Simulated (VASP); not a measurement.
Consider the following.

```
NaCl
1.0
    0.00000     2.83946     2.83946
    2.83946     0.00000     2.83946
    2.83946     2.83946     0.00000
Na Cl
1 1
Cartesian
  0.00000   0.00000   0.00000
  2.83946   2.83946   2.83946
```

Calculation: PBE GGA, VASP's PBE PAW potentials (set 64) (plane waves; VASP). Run with 480 eV cut-off, 10×10×10 Γ-centred mesh, Gaussian smearing of 0.050 eV, potentials Na_pv Cl.

Each row applies one change to this cell, which was relaxed at other settings and keeps the small stress of the first row; at a fixed cut-off the stress holds a Pulay part, so it need not integrate to ΔE exactly. Stress is in GPa, positive when the cell is compressed; gaps are those on the k-mesh, and 0.00 means metallic.

| change | ΔE (meV/atom) | σxx | σyy | σzz | largest shear component, with its sign (GPa) | gap (eV) |
|---|---|---|---|---|---|---|
| none | 0.0 | 0.13 | 0.13 | 0.13 | 0.00 | 5.03 |
| shear strain γ_xy = +0.5 % | 0.0 | 0.13 | 0.13 | 0.13 | -0.06 | 5.02 |
| shear strain γ_xy = -0.5 % | 0.0 | 0.13 | 0.13 | 0.13 | 0.06 | 5.02 |
| shear strain γ_xy = +1.0 % | 0.1 | 0.13 | 0.13 | 0.13 | -0.12 | 5.01 |
| shear strain γ_xy = -1.0 % | 0.1 | 0.13 | 0.13 | 0.13 | 0.12 | 5.01 |
| shear strain γ_xy = +1.5 % | 0.2 | 0.13 | 0.13 | 0.13 | -0.18 | 5.00 |
| shear strain γ_xy = -1.5 % | 0.2 | 0.13 | 0.13 | 0.13 | 0.19 | 5.00 |
| shear strain γ_xy = +2.0 % | 0.4 | 0.13 | 0.13 | 0.12 | -0.25 | 4.99 |
| shear strain γ_xy = -2.0 % | 0.4 | 0.13 | 0.13 | 0.12 | 0.25 | 4.99 |
| shear strain γ_xy = +2.5 % | 0.6 | 0.13 | 0.13 | 0.12 | -0.31 | 4.98 |
| shear strain γ_xy = -2.5 % | 0.6 | 0.13 | 0.13 | 0.12 | 0.31 | 4.98 |
| shear strain γ_xy = +3.0 % | 0.8 | 0.14 | 0.14 | 0.12 | -0.37 | 4.97 |
| shear strain γ_xy = -3.0 % | 0.8 | 0.14 | 0.14 | 0.12 | 0.37 | 4.97 |

Failed runs are left out, and for metals the shear rows, which the mesh's noise covers.

The compound is NaCl in the rock salt structure.
